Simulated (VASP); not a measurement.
Output of a VASP run:

### OSZICAR
```
       N       E                     dE             d eps       ncg     rms          rms(c)
DAV:   1     0.166007623038E+03    0.16601E+03   -0.12058E+04  1120   0.134E+03
DAV:   2    -0.102241388754E+02   -0.17623E+03   -0.17413E+03  1440   0.317E+02
DAV:   3    -0.184586092267E+02   -0.82345E+01   -0.81780E+01  1816   0.619E+01
DAV:   4    -0.186291256750E+02   -0.17052E+00   -0.17034E+00  1472   0.822E+00
DAV:   5    -0.186324844547E+02   -0.33588E-02   -0.33587E-02  1728   0.890E-01    0.201E+01
DAV:   6    -0.180244764625E+02    0.60801E+00   -0.23956E+00  1424   0.950E+00    0.940E+00
DAV:   7    -0.179549675873E+02    0.69509E-01   -0.74852E-01  1304   0.463E+00    0.277E+00
DAV:   8    -0.179518904396E+02    0.30771E-02   -0.13297E-01  1528   0.211E+00    0.809E-01
DAV:   9    -0.179509230961E+02    0.96734E-03   -0.11562E-02  1448   0.891E-01    0.173E-01
DAV:  10    -0.179510464785E+02   -0.12338E-03   -0.12119E-03  1552   0.259E-01    0.583E-02
DAV:  11    -0.179510490312E+02   -0.25527E-05   -0.97071E-05  1312   0.772E-02    0.137E-02
DAV:  12    -0.179510521117E+02   -0.30805E-05   -0.25207E-05  1552   0.376E-02    0.726E-03
DAV:  13    -0.179510516385E+02    0.47317E-06   -0.10564E-06  1440   0.922E-03    0.428E-03
DAV:  14    -0.179510509409E+02    0.69765E-06   -0.84010E-07  1488   0.739E-03    0.140E-03
DAV:  15    -0.179510510510E+02   -0.11011E-06   -0.29608E-08   712   0.170E-03    0.692E-04
DAV:  16    -0.179510510798E+02   -0.28804E-07   -0.39624E-09   712   0.540E-04
   1 F= -.78843958E+01 E0= -.78836922E+01  d E =-.788440E+01
```

OUTCAR:
```
------------------------ aborting loop because EDIFF is reached ----------------------------------------
  FORCE on cell =-STRESS in cart. coord.  units (eV):
  Direction    XX          YY          ZZ          XY          YZ          ZX
  --------------------------------------------------------------------------------------
  Total       10.0772668     10.0772742     10.0612490      0.0000000     -0.0000000      0.0000000
  in kB      300.3162373    300.3164581    299.8388856      0.0000000     -0.0000000      0.0000000
  external PRESSURE =       0.1571937 kB  Pullay stress =     300.0000000 kB
  volume of cell :       53.76
      direct lattice vectors                 reciprocal lattice vectors
     1.676598511 -2.903954872  0.000000000     0.298222858 -0.172178984  0.000000000
     1.676598511  2.903954872  0.000000000     0.298222858  0.172178984  0.000000000
     0.000000000  0.000000000  5.521099698     0.000000000  0.000000000  0.181123337
  FREE ENERGIE OF THE ION-ELECTRON SYSTEM (eV)
  ---------------------------------------------------
  free  energy   TOTEN  =       -17.9510510798 eV

  energy  without entropy=      -17.9496437921  energy(sigma->0) =      -17.95034744
  enthalpy is  TOTEN    =        -7.8843958054 eV   P V=       10.0666552744

 reached required accuracy - stopping structural energy minimisation
```
(Selected blocks of OUTCAR.)

**POSCAR**
```
ZrSe2
1
    1.6765985110    -2.9039548723     0.0000000000
    1.6765985110     2.9039548723     0.0000000000
   -0.0000000000    -0.0000000000     5.5210996979
Zr Se
1 2
Direct
  0.0000000000   0.0000000000   0.0000000000
  0.3333330000   0.6666670000   0.3064430702
  0.6666670000   0.3333330000   0.6935569298
```

### Question
Reconstruct the remaining input files.

### Answer
Several could match; the one computed here: the input of the run itself, PBE GGA, plane waves, VASP's PBE PAW potentials (set 64).

**KPOINTS**
```
Regular mesh
0
G
8 8 4
```

INCAR:
```
SYSTEM = ZrSe2
PREC = Accurate
ENCUT = 480
EDIFF = 1E-7
NELM = 100
ALGO = Normal
LREAL = .FALSE.
LASPH = .TRUE.
ISMEAR = 0
SIGMA = 0.05
GGA = PE
LMAXMIX = 4
LWAVE = .FALSE.
LCHARG = .FALSE.
ISIF = 3
IBRION = 2
NSW = 40
EDIFFG = -0.01
PSTRESS = 300
```

POTCAR, in this order: Zr_sv Se (PBE.64 set). Program: vasp_std.

Without a dispersion term in the relaxation, distances and binding between the weakly bound layers, chains or molecules are unreliable, and so is what depends on them.

The compound is ZrSe2 in the 1T layered structure. It was relaxed first under an external pressure of 30 GPa.
